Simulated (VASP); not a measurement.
KTaO3 (cubic perovskite): the PBEsol gap over mesh and path against the volume, with the cell scaled uniformly; the unscaled cell (a = 3.99 Å, not relaxed with PBEsol) is at 12.704 Å³/atom. VASP (PAW), 520 eV cut-off, 6×6×6 Γ-centred mesh, Gaussian smearing of 0.050 eV, potentials K_sv Ta_pv O.  Fit the value as a straight line in ln V.

```
V (Å³/atom)  PBEsol gap over mesh and path (eV)
-----------  ----------------------------------
11.18                                     2.320
11.561                                    2.262
11.942                                    2.203
12.323                                    2.142
12.704                                    2.081
13.085                                    2.020
```

Question: Fit the rows as the text says and predict the value at 13.466.

Answer: The slope against ln V is -1.91 eV, the volume deformation potential of this gap. The line misses the rows by up to 0.005 and gives 1.969 at 13.466. The run gave 1.959, -0.010 from the line.

Left out are failed runs and those whose mesh is unfit for this quantity.

The compound is KTaO3 in the cubic perovskite structure. The cell was not relaxed at this level.
